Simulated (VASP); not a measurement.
All values below come from vdW-DF-cx, VASP's PBE PAW potentials (set 64) (plane waves; VASP).

VASP ran on this input.

### INCAR
```
SYSTEM=HgS
PREC=Accurate; ENCUT=520; LREAL=.False.
LASPH=.True.
EDIFF=1E-7; NELM=100; ALGO=Normal
LMAXMIX=6
ISMEAR=1; SIGMA=0.1
GGA=CX; LUSE_VDW=.True.; AGGAC=0.0
ISIF=2
LWAVE=.False.; LCHARG=.False.
```

File POSCAR:
```
HgS
1
    0.0000000000     3.0157434218     3.0157434218
    3.0157434218     0.0000000000     3.0157434218
    3.0157434218     3.0157434218     0.0000000000
Hg S
1 1
Direct
  0.0000000000   0.0000000000   0.0000000000
  0.2500000000   0.2500000000   0.2500000000
```

**KPOINTS**
```
Regular mesh
0
G
 11 11 11
```

POTCAR, in this order: Hg S (PBE.64 set). Program: vasp_std.

The run wrote:

### OSZICAR
```
       N       E                     dE             d eps       ncg     rms          rms(c)
DAV:   1     0.116759108525E+03    0.11676E+03   -0.88192E+03  1472   0.124E+03
DAV:   2     0.425573633433E+01   -0.11250E+03   -0.10619E+03  1686   0.281E+02
DAV:   3    -0.806166748309E+00   -0.50619E+01   -0.50397E+01  1696   0.606E+01
DAV:   4    -0.847618299641E+00   -0.41452E-01   -0.41441E-01  1691   0.572E+00
DAV:   5    -0.848239809491E+00   -0.62151E-03   -0.62150E-03  1686   0.697E-01    0.878E+00
DAV:   6    -0.445016462724E+00    0.40322E+00   -0.88970E-01  2189   0.146E+01    0.686E+00
DAV:   7    -0.440318268467E+00    0.46982E-02   -0.14860E-01  1511   0.323E+00    0.332E+00
DAV:   8    -0.438164475491E+00    0.21538E-02   -0.16809E-02  1611   0.188E+00    0.243E-01
DAV:   9    -0.437821635689E+00    0.34284E-03   -0.26113E-03  1689   0.833E-01    0.709E-02
DAV:  10    -0.437860930004E+00   -0.39294E-04   -0.24475E-04  1561   0.189E-01    0.683E-02
DAV:  11    -0.437865161469E+00   -0.42315E-05   -0.15756E-05  1726   0.322E-02    0.698E-02
DAV:  12    -0.437865348235E+00   -0.18677E-06   -0.17102E-07  1390   0.373E-03    0.671E-02
DAV:  13    -0.437887917930E+00   -0.22570E-04   -0.33756E-05  1466   0.517E-02    0.460E-02
DAV:  14    -0.437887623533E+00    0.29440E-06   -0.19123E-07  1501   0.462E-03    0.387E-02
DAV:  15    -0.437886444176E+00    0.11794E-05   -0.52103E-06  1471   0.148E-02    0.178E-02
DAV:  16    -0.437886465873E+00   -0.21697E-07   -0.36171E-07  1486   0.542E-03
   1 F= -.43788647E+00 E0= -.43793222E+00  d E =0.137253E-03
```

### OUTCAR
```
------------------------ aborting loop because EDIFF is reached ----------------------------------------
  FORCE on cell =-STRESS in cart. coord.  units (eV):
  Direction    XX          YY          ZZ          XY          YZ          ZX
  --------------------------------------------------------------------------------------
  Total       -0.9984868     -0.9984868     -0.9984868      0.0000000     -0.0000000     -0.0000000
  in kB      -29.1635066    -29.1635066    -29.1635066      0.0000000     -0.0000000     -0.0000000
  external PRESSURE =     -29.1635066 kB  Pullay stress =       0.0000000 kB
  volume of cell :       54.85
      direct lattice vectors                 reciprocal lattice vectors
     0.000000000  3.015743422  3.015743422    -0.165796598  0.165796598  0.165796598
     3.015743422  0.000000000  3.015743422     0.165796598 -0.165796598  0.165796598
     3.015743422  3.015743422  0.000000000     0.165796598  0.165796598 -0.165796598
  FREE ENERGIE OF THE ION-ELECTRON SYSTEM (eV)
  ---------------------------------------------------
  free  energy   TOTEN  =        -0.4378864659 eV

  energy  without entropy=       -0.4380237190  energy(sigma->0) =       -0.43793222
```
(Selected blocks of OUTCAR.)

OUTCAR:
```
 val. band max:        1.1536496350   @ k =   0.0000   0.0000   0.0000

 cond. band min:       1.6127915579   @ k =   0.0909   0.0000   0.0000


 Fermi energy:         1.1616433497

 k-point     1 :       0.0000    0.0000    0.0000
  band No.  band energies     occupation
      1     -11.4635      2.00000
      2      -5.4170      2.00000
      3      -5.4170      2.00000
      4      -5.4170      2.00000
      5      -4.6838      2.00000
      6      -4.6838      2.00000
      7       0.5034      2.00000
      8       1.1536      1.13482
      9       1.1536      1.13482
     10       1.1536      1.13482
     11       7.2348      0.00000
     12       7.2348      0.00000
     13       7.2348      0.00000

 k-point     2 :       0.0909    0.0000    0.0000
  band No.  band energies     occupation
      1     -11.4292      2.00000
      2      -5.4030      2.00000
      3      -5.4001      2.00000
      4      -5.4001      2.00000
      5      -4.6851      2.00000
      6      -4.6851      2.00000
      7      -0.0609      2.00000
      8       1.0838      1.96888
      9       1.0838      1.96888
     10       1.6128     -0.00000
     11       6.9688      0.00000
     12       7.3372      0.00000
     13       7.3372      0.00000

 k-point     3 :       0.1818    0.0000    0.0000
  band No.  band energies     occupation
      1     -11.3358      2.00000
      2      -5.3567      2.00000
      3      -5.3567      2.00000
      4      -5.3436      2.00000
      5      -4.6850      2.00000
      6      -4.6850      2.00000
      7      -0.9434      2.00000
      8       0.9018      2.00148
      9       0.9018      2.00148
     10       2.1488     -0.00000
     11       6.6702      0.00000
     12       7.5776      0.00000
     13       7.5776      0.00000

 k-point     4 :       0.2727    0.0000    0.0000
  band No.  band energies     occupation
      1     -11.2106      2.00000
      2      -5.3057      2.00000
      3      -5.3057      2.00000
...
```

Unless said otherwise, spin-orbit coupling is left out, though it shifts the bands of the heavy elements here.

The compound is HgS in the zinc blende structure, metacinnabar; cinnabar is the stable form. This cell is one point of a volume scan, at 1.06 of the reference volume.
